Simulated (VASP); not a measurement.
Method: PBEsol GGA, VASP's PBE PAW potentials (set 64) (plane waves; VASP).

The input files of a VASP run:

POSCAR:
```
MoP
1.0
  3.2012174042   0.0000000208   0.0000000000
 -1.6006091659   2.7723362354   0.0000000000
  0.0000000000   0.0000000000   3.1824846237
Mo P
1 1
Cart
  0.0000000000   0.0000000000   0.0000000000
  1.6006101481   0.9241111682   1.5912423119
```

File KPOINTS:
```
Regular mesh
0
gamma
 12 12 10
0 0 0
```

INCAR:
```
! general
SYSTEM =MoP
PREC   =Accurate
ENCUT  =400
LREAL  =.FALSE.
LASPH  =.TRUE.

! electronic loop
EDIFF  =1E-6
NELM   =100
ALGO   =Normal
LMAXMIX=4

! smearing
ISMEAR =1
SIGMA  =0.1

! functional
GGA    =PS

! ions
IBRION =2
NSW    =60
ISIF   =3
EDIFFG =-0.01

! output
LWAVE  =.FALSE.
LCHARG =.FALSE.
```

POTCAR, in this order: Mo_sv P (PBE.64 set). Program: vasp_std.

Estimate the energy per atom (σ→0), band gap (on the k-mesh).

```json
{
 "energy per atom (σ→0)": "-9.524 eV/atom",
 "band gap (on the k-mesh)": "none (metal, semimetal or under 0.01 eV)"
}
```

OSZICAR:
```
...
   4 F= -.19047692E+02 E0= -.19047650E+02  d E =-.964070E-05
       N       E                     dE             d eps       ncg     rms          rms(c)
DAV:   1    -0.190482365574E+02   -0.54452E-03   -0.14488E-02  3054   0.142E+00    0.240E-01
DAV:   2    -0.190477937290E+02    0.44283E-03   -0.16238E-03  3059   0.433E-01    0.463E-02
DAV:   3    -0.190477450932E+02    0.48636E-04   -0.89221E-05  3264   0.791E-02    0.230E-02
DAV:   4    -0.190477361554E+02    0.89378E-05   -0.39068E-05  3309   0.573E-02    0.165E-02
DAV:   5    -0.190477371146E+02   -0.95919E-06   -0.71934E-07  1917   0.780E-03
   5 F= -.19047737E+02 E0= -.19047697E+02  d E =-.545851E-04
```

The structure was generated: MoP was put into the WC type (P-6m2), which need not be its known phase. This run relaxes it. Symmetry was kept, so distortions that lower it aren't found. The start is the result of an earlier pass. The electron count is odd and the run is not spin-polarised, which forces a metal.
